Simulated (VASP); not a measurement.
```
CELL_PARAMETERS angstrom
      1.65851    -2.87262     0.00000
      1.65851     2.87262     0.00000
      0.00000     0.00000     5.16218
ATOMIC_POSITIONS crystal
  Sc 0.33333 0.66667 0.25000
  Sc 0.66667 0.33333 0.75000
```

Computed with PBE GGA, VASP's PBE PAW potentials (set 64) (plane waves; VASP). Settings: 480 eV cut-off, 12×12×8 Γ-centred mesh, first-order Methfessel-Paxton smearing of 0.10 eV, potentials Sc_sv.

Each row applies one change to this cell, which was relaxed at other settings and keeps the small stress of the first row; at a fixed cut-off the stress holds a Pulay part, so it need not integrate to ΔE exactly. Stress is in GPa, positive when the cell is compressed.

```
change                                    ΔE (meV/atom)    σxx    σyy    σzz  largest shear component, with its sign (GPa)  largest force (eV/Å)
----------------------------------------  -------------  -----  -----  -----  --------------------------------------------  --------------------
none                                                0.0   0.03   0.03   0.10                                          0.00                 0.000
atom 1 (Sc) moved by -0.150 Å along x               8.4  -0.04   0.02   0.31                                         -0.84                 0.221
biaxial strain of +1.5 % in the xy plane            4.3  -1.91  -1.91  -0.71                                          0.00                 0.000
isotropic strain of -1.0 %                          4.4   1.79   1.79   1.77                                          0.00                 0.000
atom 1 (Sc) moved by -0.200 Å along x              14.8  -0.12   0.00   0.45                                         -1.11                 0.292
biaxial strain of -0.5 % in the yz plane            0.8   0.32   0.72   0.77                                          0.00                 0.009
uniaxial strain of -2.0 % along y                   3.7   0.70   2.31   0.66                                          0.00                 0.034
```

Failed runs are left out, and for metals the shear rows, which the mesh's noise covers.

The compound is Sc in the hcp structure.
